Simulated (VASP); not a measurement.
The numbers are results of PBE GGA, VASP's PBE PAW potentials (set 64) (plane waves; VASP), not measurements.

The input files of a VASP run:

KPOINTS:
```
kpoints
0
gamma
14 14 14
0 0 0
```

**POSCAR**
```
Ta
2.8767770
 -0.5711290795   0.5855083658   0.5753188377
  0.5711290795  -0.5855083658   0.5753188377
  0.5711290795   0.5855083658  -0.5753188377
Ta
1
Cartesian
  0.0000000000   0.0000000000   0.0000000000
```

**INCAR**
```
ENCUT = 400   ! plane-wave cut-off (eV)
SYSTEM = Ta
SIGMA = 0.1
LREAL = F   ! projection in real space or not
GGA = PE
LCHARG = F
EDIFF = 1E-6   ! SCF stop (eV)
NBANDS = 13
LWAVE = F
NELM = 100
ISIF = 2
ISMEAR = 1   ! Methfessel-Paxton
LMAXMIX = 6
ALGO = Normal   ! blocked Davidson
LASPH = T   ! aspherical one-centre terms
PREC = Accurate
```

POTCAR, in this order: Ta_pv (PBE.64 set). Program: vasp_std.

Output of the run:

OUTCAR:
```
 ion  position               nearest neighbor table
   1  0.000  0.000  0.000-
  LATTYP: Found a body centered orthorhombic cell.
 ALAT       =     3.2860220000
 B/A-ratio  =     1.0073359217
 C/A-ratio  =     1.0251769465
 Subroutine PRICEL returns:
 Original cell was already a primitive cell.
 Subroutine GETGRP returns: Found  8 space group operations
The static configuration has the point symmetry D_2h.
The dynamic configuration has the point symmetry D_2h.
 Subroutine INISYM returns: Found  8 space group operations
 Subroutine IBZKPT returns following result:
 Found    428 irreducible k-points:

 Following reciprocal coordinates:
            Coordinates               Weight
  0.000000  0.000000  0.000000      1.000000
  0.071429  0.000000  0.000000      4.000000
  0.142857 -0.000000  0.000000      4.000000
  0.214286  0.000000  0.000000      4.000000
  0.285714 -0.000000  0.000000      4.000000
  0.357143 -0.000000  0.000000      4.000000
  0.428571  0.000000  0.000000      4.000000
  0.500000  0.000000 -0.000000      2.000000
  0.000000  0.071429  0.000000      4.000000
  0.071429  0.071429  0.000000      8.000000
  0.142857  0.071429  0.000000      8.000000
  0.214286  0.071429  0.000000      8.000000
  0.285714  0.071429  0.000000      8.000000
  0.357143  0.071429  0.000000      8.000000
  0.428571  0.071429  0.000000      8.000000
  0.500000  0.071429 -0.000000      8.000000
 -0.428571  0.071429 -0.000000      8.000000
 -0.357143  0.071429 -0.000000      8.000000
 -0.285714  0.071429  0.000000      8.000000
 -0.214286  0.071429 -0.000000      8.000000
 -0.142857  0.071429  0.000000      8.000000
 -0.071429  0.071429  0.000000      4.000000
 -0.000000  0.142857  0.000000      4.000000
  0.071429  0.142857  0.000000      8.000000
  0.142857  0.142857  0.000000      8.000000
  0.214286  0.142857  0.000000      8.000000
  0.285714  0.142857  0.000000      8.000000
  0.357143  0.142857  0.000000      8.000000
  0.428571  0.142857  0.000000      8.000000
  0.500000  0.142857  0.000000      8.000000
 -0.428571  0.142857  0.000000      8.000000
 -0.357143  0.142857 -0.000000      8.000000
 -0.285714  0.142857  0.000000      8.000000
 -0.214286  0.142857  0.000000      8.000000
 -0.142857  0.142857  0.000000      4.000000
 -0.071429  0.142857  0.000000      8.000000
 -0.000000  0.214286  0.000000      4.000000
  0.071429  0.214286  0.000000      8.000000
  0.142857  0.214286  0.000000      8.000000
  0.214286  0.214286  0.000000      8.000000
   k-points           NKPTS =    428   k-points in BZ     NKDIM =    428   number of bands    NBANDS=     13
   number of dos      NEDOS =    301   number of ions     NIONS =      1
   total plane-waves  NPLWV =   8000
   dimension x,y,z NGX =    20 NGY =   20 NGZ =   20
   dimension x,y,z NGXF=    40 NGYF=   40 NGZF=   40
   ions per type =               1
   PREC   = accura    normal or accurate (medium, high low for compatibility)
   ISTART =      0    job   : 0-new  1-cont  2-samecut
   ICHARG =      2    charge: 1-file 2-atom 10-const
   ISPIN  =      1    spin polarized calculation?
   LNONCOLLINEAR =      F non collinear calculations
   LSORBIT =      F    spin-orbit coupling
   INIWAV =      1    electr: 0-lowe 1-rand  2-diag
   ENCUT  =  400.0 eV  29.40 Ry    5.42 a.u.   4.69  4.69  4.69*2*pi/ulx,y,z
   NELM   =    100;   NELMIN=  2; NELMDL= -5     # of ELM steps
   EDIFF  = 0.1E-05   stopping-criterion for ELM
   LREAL  =      F    real-space projection
   NLSPLINE    = F    spline interpolate recip. space projectors
...
```

File OSZICAR:
```
       N       E                     dE             d eps       ncg     rms          rms(c)
DAV:   1     0.551530509201E+02    0.55153E+02   -0.51962E+03 11208   0.663E+02
DAV:   2    -0.113908379139E+02   -0.66544E+02   -0.64722E+02 12928   0.211E+02
DAV:   3    -0.122849557986E+02   -0.89412E+00   -0.89048E+00 12578   0.237E+01
DAV:   4    -0.122867834151E+02   -0.18276E-02   -0.18276E-02 12218   0.119E+00
DAV:   5    -0.122867890912E+02   -0.56761E-05   -0.56756E-05 12518   0.597E-02    0.132E+01
DAV:   6    -0.119250900927E+02    0.36170E+00   -0.27082E-01 12408   0.540E+00    0.635E+00
DAV:   7    -0.118181590019E+02    0.10693E+00   -0.20762E-01 12823   0.454E+00    0.400E-01
DAV:   8    -0.118168270128E+02    0.13320E-02   -0.19030E-03 11268   0.429E-01    0.577E-02
DAV:   9    -0.118168506578E+02   -0.23645E-04   -0.17600E-05 13063   0.444E-02    0.290E-02
DAV:  10    -0.118168442247E+02    0.64331E-05   -0.14162E-06  9689   0.140E-02    0.120E-03
DAV:  11    -0.118168443990E+02   -0.17429E-06   -0.35949E-08  5804   0.185E-03
   1 F= -.11816844E+02 E0= -.11817081E+02  d E =0.708392E-03
```

### OUTCAR
```
------------------------ aborting loop because EDIFF is reached ----------------------------------------
  FORCE on cell =-STRESS in cart. coord.  units (eV):
  Direction    XX          YY          ZZ          XY          YZ          ZX
  --------------------------------------------------------------------------------------
  Total        0.1094332     -0.2795217      0.0425047      0.0000000      0.0000000     -0.0000000
  in kB        9.5698460    -24.4439586      3.7170066      0.0000000      0.0000000     -0.0000000
  external PRESSURE =      -3.7190353 kB  Pullay stress =       0.0000000 kB
  volume of cell :       18.32
      direct lattice vectors                 reciprocal lattice vectors
    -1.643011000  1.684377000  1.655064000     0.000000000  0.296845659  0.302103121
     1.643011000 -1.684377000  1.655064000     0.304319326  0.000000000  0.302103121
     1.643011000  1.684377000 -1.655064000     0.304319326  0.296845659  0.000000000
 POSITION                                       TOTAL-FORCE (eV/Angst)
 -----------------------------------------------------------------------------------
      0.00000      0.00000      0.00000         0.000000     -0.000000      0.000000
 -----------------------------------------------------------------------------------
    total drift:                                0.000000     -0.000000      0.000000
  FREE ENERGIE OF THE ION-ELECTRON SYSTEM (eV)
  ---------------------------------------------------
  free  energy   TOTEN  =       -11.8168443990 eV

  energy  without entropy=      -11.8175527908  energy(sigma->0) =      -11.81708053
```
(Selected blocks of OUTCAR.)

The crystal is bcc Ta with its lattice strained to body-centred orthorhombic (Immm). The cell was not relaxed at this level, and its one atom sits on a lattice point, so the force on it vanishes by symmetry while the stress does not. The run is one of a series of settings (NBANDS = 13 against the base run), some of them coarse on purpose.
